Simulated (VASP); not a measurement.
VASP runs on HfO2 (fluorite) share one base input (PBE GGA, plane waves, VASP's PBE PAW potentials (set 64)) and change the settings named in each case.

### POSCAR
```
HfO2
1
    0.0000000000     2.5050600000     2.4654100000
    2.4912260000     0.0000000000     2.4654100000
    2.4912260000     2.5050600000     0.0000000000
Hf O
1 2
Direct
  0.0000000000   0.0000000000   0.0000000000
  0.2500000000   0.2500000000   0.2500000000
  0.7393630000   0.7606370000   0.7606370000
```

File KPOINTS:
```
Regular mesh
0
gamma
  7 7 7
```

INCAR:
```
SYSTEM = HfO2
PREC = Accurate; ENCUT = 520; LREAL = .FALSE.
LASPH = .TRUE.
EDIFF = 1E-6; NELM = 100; ALGO = Normal
LMAXMIX = 6
ISMEAR = 0; SIGMA = 0.05
GGA = PE
ISIF = 2
LWAVE = .FALSE.; LCHARG = .FALSE.
```

POTCAR, in this order: Hf_pv O (PBE.64 set). Program: vasp_std.

```tsv
change	E(σ→0) (eV/atom)	pressure (GPa)	largest force (eV/Å)
base run	-10.0427	17.04	0.711
GGA = RP	-9.5712	22.47	0.723
GGA = AM	-10.2950	8.00	0.679
IVDW = 12	-10.2971	12.86	0.711
GGA removed, LMIXTAU = .TRUE., METAGGA = R2SCAN	-22.8295	10.96	0.725
IVDW = 11	-10.2405	13.17	0.710
GGA = 91	-10.0943	17.21	0.717
```
 Energies of different potentials or functionals have different zeros. Unless said otherwise, spin-orbit coupling is left out, though it shifts the bands of the heavy elements here.

Left out are runs that ran out of time, are held back, or changed the cell or the kind of run, fixed moments of cells without a moment, rows past the twelfth, gaps on odd meshes, pressures of charged cells and columns that move by less than the noise.

The compound is HfO2 in the fluorite structure, the high-temperature cubic form, which is unstable at 0 K; the monoclinic form is the stable one. The cell was not relaxed at this level, it is distorted from the ideal structure.
